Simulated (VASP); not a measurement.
These are PBEsol GGA, VASP's PBE PAW potentials (set 64) (plane waves; VASP) values and carry that method's errors.

VASP ran on this input.

**KPOINTS**
```
Automatic mesh
0
Gamma
9 9 9
0 0 0
```

INCAR:
```
SYSTEM = CuI
PREC = Accurate
ENCUT = 500
EDIFF = 1E-6
NELM = 100
ALGO = Normal
LREAL = .FALSE.
LASPH = .TRUE.
ISMEAR = 0
SIGMA = 0.05
GGA = PS
LMAXMIX = 4
LWAVE = .FALSE.
LCHARG = .FALSE.
IBRION = 2
ISIF = 3
NSW = 40
EDIFFG = -0.02
PSTRESS = 450
```

POSCAR:
```
CuI
1
    0.0000000000     2.6328109930     2.6328109930
    2.6328109930     0.0000000000     2.6328109930
    2.6328109930     2.6328109930     0.0000000000
Cu I
1 1
Direct
  0.0000000000   0.0000000000   0.0000000000
  0.2500000000   0.2500000000   0.2500000000
```

POTCAR, in this order: Cu I (PBE.64 set). Program: vasp_std.

Output

### OUTCAR
```
 ion  position               nearest neighbor table
   1  0.000  0.000  0.000-   2 2.28   2 2.28   2 2.28   2 2.28
   2  0.250  0.250  0.250-   1 2.28   1 2.28   1 2.28   1 2.28
  LATTYP: Found a face centered cubic cell.
 ALAT       =     5.2656219860
 Subroutine PRICEL returns:
 Original cell was already a primitive cell.
 Subroutine GETGRP returns: Found 24 space group operations
The static configuration has the point symmetry T_d .
The dynamic configuration has the point symmetry T_d .
 Subroutine INISYM returns: Found 24 space group operations
 Subroutine IBZKPT returns following result:
 Found     35 irreducible k-points:

 Following reciprocal coordinates:
            Coordinates               Weight
  0.000000  0.000000  0.000000      1.000000
  0.111111  0.000000  0.000000      8.000000
  0.222222  0.000000  0.000000      8.000000
  0.333333  0.000000  0.000000      8.000000
  0.444444  0.000000  0.000000      8.000000
  0.111111  0.111111  0.000000      6.000000
  0.222222  0.111111  0.000000     24.000000
  0.333333  0.111111  0.000000     24.000000
  0.444444  0.111111  0.000000     24.000000
 -0.444444  0.111111  0.000000     24.000000
 -0.333333  0.111111  0.000000     24.000000
 -0.222222  0.111111  0.000000     24.000000
 -0.111111  0.111111  0.000000     12.000000
  0.222222  0.222222  0.000000      6.000000
  0.333333  0.222222  0.000000     24.000000
  0.444444  0.222222  0.000000     24.000000
 -0.444444  0.222222  0.000000     24.000000
 -0.333333  0.222222  0.000000     24.000000
 -0.222222  0.222222  0.000000     12.000000
  0.333333  0.333333  0.000000      6.000000
  0.444444  0.333333  0.000000     24.000000
 -0.444444  0.333333  0.000000     24.000000
 -0.333333  0.333333  0.000000     12.000000
  0.444444  0.444444  0.000000      6.000000
...
```

### OSZICAR
```
       N       E                     dE             d eps       ncg     rms          rms(c)
DAV:   1     0.112571637661E+03    0.11257E+03   -0.85386E+03   915   0.170E+03
DAV:   2     0.260895088004E+01   -0.10996E+03   -0.10323E+03   930   0.294E+02
DAV:   3    -0.525442365978E+01   -0.78634E+01   -0.77747E+01  1215   0.911E+01
DAV:   4    -0.547441503359E+01   -0.21999E+00   -0.21989E+00  1127   0.134E+01
DAV:   5    -0.548255558044E+01   -0.81405E-02   -0.81404E-02  1331   0.265E+00    0.101E+01
DAV:   6    -0.522396612934E+01    0.25859E+00   -0.96293E+00   975   0.109E+02    0.660E+00
DAV:   7    -0.477109606145E+01    0.45287E+00   -0.22035E+00  1095   0.624E+01    0.345E+00
DAV:   8    -0.476273997285E+01    0.83561E-02   -0.12103E-01  1394   0.696E+00    0.900E-01
DAV:   9    -0.475190552909E+01    0.10834E-01   -0.45835E-02  1075   0.825E+00    0.211E-01
DAV:  10    -0.475219810697E+01   -0.29258E-03   -0.22424E-03  1402   0.643E-01    0.134E-01
DAV:  11    -0.475219251712E+01    0.55899E-05   -0.64467E-04  1160   0.100E+00    0.677E-02
DAV:  12    -0.475217007013E+01    0.22447E-04   -0.96977E-05  1130   0.347E-01    0.175E-02
DAV:  13    -0.475217028649E+01   -0.21636E-06   -0.27887E-06   832   0.247E-02
   1 F= 0.54994137E+01 E0= 0.54994137E+01  d E =0.549941E+01
       N       E                     dE             d eps       ncg     rms          rms(c)
DAV:   1    -0.479068446180E+01   -0.38514E-01   -0.49383E-02   965   0.651E+00    0.444E-01
DAV:   2    -0.478878915526E+01    0.18953E-02   -0.27591E-02  1030   0.663E+00    0.190E-01
DAV:   3    -0.478765679599E+01    0.11324E-02   -0.55553E-03  1020   0.304E+00    0.800E-02
DAV:   4    -0.478753236963E+01    0.12443E-03   -0.32657E-04  1120   0.245E-01    0.221E-02
DAV:   5    -0.478752833981E+01    0.40298E-05   -0.12028E-05  1378   0.952E-02    0.167E-02
DAV:   6    -0.478752596326E+01    0.23766E-05   -0.15988E-06   653   0.273E-02    0.306E-03
DAV:   7    -0.478752589941E+01    0.63853E-07   -0.10609E-06   567   0.238E-02
   2 F= 0.54997114E+01 E0= 0.54997114E+01  d E =0.297653E-03
       N       E                     dE             d eps       ncg     rms          rms(c)
DAV:   1    -0.475962461048E+01    0.27901E-01   -0.36010E-02   970   0.555E+00    0.382E-01
DAV:   2    -0.475828112714E+01    0.13435E-02   -0.20843E-02  1025   0.569E+00    0.167E-01
DAV:   3    -0.475740619188E+01    0.87494E-03   -0.42152E-03  1025   0.268E+00    0.671E-02
DAV:   4    -0.475731986866E+01    0.86323E-04   -0.23421E-04  1073   0.173E-01    0.202E-02
DAV:   5    -0.475731639346E+01    0.34752E-05   -0.10664E-05  1355   0.106E-01    0.146E-02
DAV:   6    -0.475731506245E+01    0.13310E-05   -0.14708E-06   582   0.201E-02    0.323E-03
DAV:   7    -0.475731495552E+01    0.10693E-06   -0.85630E-07   470   0.244E-02
   3 F= 0.54994164E+01 E0= 0.54994164E+01  d E =0.269283E-05
```

OUTCAR:
```
------------------------ aborting loop because EDIFF is reached ----------------------------------------
  FORCE on cell =-STRESS in cart. coord.  units (eV):
  Direction    XX          YY          ZZ          XY          YZ          ZX
  --------------------------------------------------------------------------------------
  Total       10.2399285     10.2399285     10.2399285     -0.0000000      0.0000000     -0.0000000
  in kB      449.2627985    449.2627985    449.2627985     -0.0000000      0.0000000     -0.0000000
  external PRESSURE =      -0.7372015 kB  Pullay stress =     450.0000000 kB
  volume of cell :       36.52
      direct lattice vectors                 reciprocal lattice vectors
     0.000000000  2.633251568  2.633251568    -0.189879314  0.189879314  0.189879314
     2.633251568 -0.000000000  2.633251568     0.189879314 -0.189879314  0.189879314
     2.633251568  2.633251568  0.000000000     0.189879314  0.189879314 -0.189879314
  FREE ENERGIE OF THE ION-ELECTRON SYSTEM (eV)
  ---------------------------------------------------
  free  energy   TOTEN  =        -4.7573149555 eV

  energy  without entropy=       -4.7573149555  energy(sigma->0) =       -4.75731496
  enthalpy is  TOTEN    =         5.4994164149 eV   P V=       10.2567313704

 reached required accuracy - stopping structural energy minimisation
```
(Selected blocks of OUTCAR.)

File CONTCAR:
```
CuI
   1.00000000000000
     0.0000000000000000    2.6332515676248809    2.6332515676248809
     2.6332515676248809   -0.0000000000000000    2.6332515676248809
     2.6332515676248809    2.6332515676248809    0.0000000000000000
  Cu              I
     1     1
Direct
     0.0000000000000000    0.0000000000000000    0.0000000000000000
     0.2500000000000000    0.2500000000000000    0.2500000000000000
```

OUTCAR:
```
 val. band max:       10.1581375736   @ k =   0.0000   0.0000   0.0000

 cond. band min:      11.6818876346   @ k =   0.4444   0.4444   0.0000


 Fermi energy:        10.3661939025

 k-point     1 :       0.0000    0.0000    0.0000
  band No.  band energies     occupation
      1      -7.0476      2.00000
      2       3.7667      2.00000
      3       3.7667      2.00000
      4       3.7667      2.00000
      5       5.6858      2.00000
      6       5.6858      2.00000
      7      10.1581      2.00000
      8      10.1581      2.00000
      9      10.1581      2.00000
     10      12.6445      0.00000
     11      14.2619      0.00000
     12      14.2619      0.00000
     13      14.2619      0.00000

 k-point     2 :       0.1111    0.0000    0.0000
  band No.  band energies     occupation
      1      -6.9134      2.00000
      2       3.5442      2.00000
      3       3.7911      2.00000
      4       3.7911      2.00000
      5       5.6719      2.00000
      6       5.6719      2.00000
      7       9.0209      2.00000
      8       9.9020      2.00000
      9       9.9020      2.00000
     10      13.1181      0.00000
     11      14.5977      0.00000
     12      14.5977      0.00000
     13      14.7039      0.00000

 k-point     3 :       0.2222    0.0000    0.0000
  band No.  band energies     occupation
      1      -6.5410      2.00000
      2       2.9006      2.00000
      3       3.8468      2.00000
      4       3.8468      2.00000
      5       5.6547      2.00000
      6       5.6547      2.00000
      7       7.4475      2.00000
      8       9.3669      2.00000
      9       9.3669      2.00000
     10      12.9542      0.00000
     11      15.1110      0.00000
     12      15.1110      0.00000
     13      16.2938      0.00000

 k-point     4 :       0.3333    0.0000    0.0000
  band No.  band energies     occupation
      1      -6.0403      2.00000
      2       2.0032      2.00000
      3       3.8961      2.00000
...
```

Unless said otherwise, spin-orbit coupling is left out, though it shifts the bands of the heavy elements here.

The compound is CuI in the zinc blende structure. This run relaxes it under an external pressure of 45 GPa, where this structure is hypothetical: real CuI turns into denser phases at far lower pressures. Symmetry was kept, so distortions that lower it aren't found.
